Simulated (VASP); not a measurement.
Method: PBE GGA, VASP's PBE PAW potentials (set 64) (plane waves; VASP).

A VASP calculation is set up with these files.

**KPOINTS**
```
Regular mesh
0
Gamma
16 16 16
```

**POSCAR**
```
Al
1
   -0.0000000000     1.9073661095     1.9073661095
    1.9073661095     0.0000000000     1.9073661095
    1.9073661095     1.9073661095    -0.0000000000
Al
1
Direct
  0.0000000000   0.0000000000   0.0000000000
```

**INCAR**
```
ALGO  =  Normal
EDIFF  =  1E-6
EDIFFG  =  -0.02
ENCUT  =  500
GGA  =  PE
IBRION  =  2
ISIF  =  3
ISMEAR  =  1
LASPH  =  .TRUE.
LCHARG  =  .FALSE.
LREAL  =  .FALSE.
LWAVE  =  .FALSE.
NELM  =  100
NSW  =  40
PREC  =  Accurate
PSTRESS  =  200
SIGMA  =  0.1
SYSTEM  =  Al
```

POTCAR, in this order: Al (PBE.64 set). Program: vasp_std.

The run wrote:

OSZICAR:
```
       N       E                     dE             d eps       ncg     rms          rms(c)
DAV:   1    -0.128714497796E+01   -0.12871E+01   -0.87036E+02  1535   0.319E+02
DAV:   2    -0.361732943799E+01   -0.23302E+01   -0.21755E+01  1910   0.327E+01
DAV:   3    -0.364061927757E+01   -0.23290E-01   -0.23333E-01  1835   0.356E+00
DAV:   4    -0.364068847513E+01   -0.69198E-04   -0.69199E-04  1960   0.198E-01
DAV:   5    -0.364068893196E+01   -0.45682E-06   -0.45680E-06  1975   0.136E-02    0.165E+00
DAV:   6    -0.362479039335E+01    0.15899E-01   -0.87650E-04  1645   0.230E-01    0.960E-01
DAV:   7    -0.361339067393E+01    0.11400E-01   -0.28531E-03  1635   0.381E-01    0.187E-01
DAV:   8    -0.361338628875E+01    0.43852E-05   -0.20745E-05  1960   0.511E-02    0.563E-02
DAV:   9    -0.361338434751E+01    0.19412E-05   -0.68282E-07  1695   0.735E-03    0.926E-04
DAV:  10    -0.361338433142E+01    0.16090E-07   -0.66997E-09   970   0.104E-03
   1 F= -.18809707E+01 E0= -.18810942E+01  d E =-.188097E+01
```

**OUTCAR**
```
------------------------ aborting loop because EDIFF is reached ----------------------------------------
  FORCE on cell =-STRESS in cart. coord.  units (eV):
  Direction    XX          YY          ZZ          XY          YZ          ZX
  --------------------------------------------------------------------------------------
  Total        1.7227237      1.7227237      1.7227237      0.0000000      0.0000000      0.0000000
  in kB      198.8813405    198.8813405    198.8813405      0.0000000      0.0000000      0.0000000
  external PRESSURE =      -1.1186595 kB  Pullay stress =     200.0000000 kB
  volume of cell :       13.88
      direct lattice vectors                 reciprocal lattice vectors
     0.000000000  1.907366110  1.907366110    -0.262141598  0.262141598  0.262141598
     1.907366110  0.000000000  1.907366110     0.262141598 -0.262141598  0.262141598
     1.907366110  1.907366110  0.000000000     0.262141598  0.262141598 -0.262141598
 POSITION                                       TOTAL-FORCE (eV/Angst)
 -----------------------------------------------------------------------------------
      0.00000      0.00000      0.00000        -0.000000      0.000000     -0.000000
 -----------------------------------------------------------------------------------
    total drift:                               -0.000000     -0.000000     -0.000000
  FREE ENERGIE OF THE ION-ELECTRON SYSTEM (eV)
  ---------------------------------------------------
  free  energy   TOTEN  =        -3.6133843314 eV

  energy  without entropy=       -3.6137549550  energy(sigma->0) =       -3.61350787
  enthalpy is  TOTEN    =        -1.8809706928 eV   P V=        1.7324136387

 reached required accuracy - stopping structural energy minimisation
```
(Selected blocks of OUTCAR.)

File OUTCAR:
```
 val. band max:        9.8655583747   @ k =  -0.2500   0.3125   0.1250

 cond. band min:      10.0242639788   @ k =  -0.3125   0.4375   0.1250


 Fermi energy:         9.9870644094

 k-point     1 :       0.0000    0.0000    0.0000
  band No.  band energies     occupation
      1      -2.4555      2.00000
      2      23.5534      0.00000
      3      23.5534      0.00000
      4      23.5534      0.00000
      5      26.4585      0.00000

 k-point     2 :       0.0625    0.0000    0.0000
  band No.  band energies     occupation
      1      -2.3364      2.00000
      2      21.8067      0.00000
      3      23.3108      0.00000
      4      23.3108      0.00000
      5      26.7434      0.00000

 k-point     3 :       0.1250    0.0000    0.0000
  band No.  band energies     occupation
      1      -1.9801      2.00000
      2      19.0825      0.00000
      3      22.8406      0.00000
      4      22.8406      0.00000
      5      26.5263      0.00000

 k-point     4 :       0.1875    0.0000    0.0000
  band No.  band energies     occupation
      1      -1.3885      2.00000
      2      16.3462      0.00000
      3      22.4083      0.00000
      4      22.4083      0.00000
      5      26.2116      0.00000

 k-point     5 :       0.2500    0.0000    0.0000
  band No.  band energies     occupation
      1      -0.5654      2.00000
      2      13.7273      0.00000
      3      22.1053      0.00000
      4      22.1053      0.00000
      5      25.9610      0.00000

 k-point     6 :       0.3125    0.0000    0.0000
  band No.  band energies     occupation
      1       0.4845      2.00000
      2      11.2662     -0.00000
      3      21.9588      0.00000
      4      21.9588      0.00000
      5      25.3143      0.00000

 k-point     7 :       0.3750    0.0000    0.0000
  band No.  band energies     occupation
      1       1.7541      2.00000
      2       8.9835      2.00000
      3      21.9709      0.00000
...
```

The crystal is elemental Al in the fcc structure. It was relaxed first under an external pressure of 20 GPa. It is a metal: the "val. band max" and "cond. band min" in OUTCAR are only the levels of the k-mesh nearest the Fermi energy, and the space between them is no band gap.
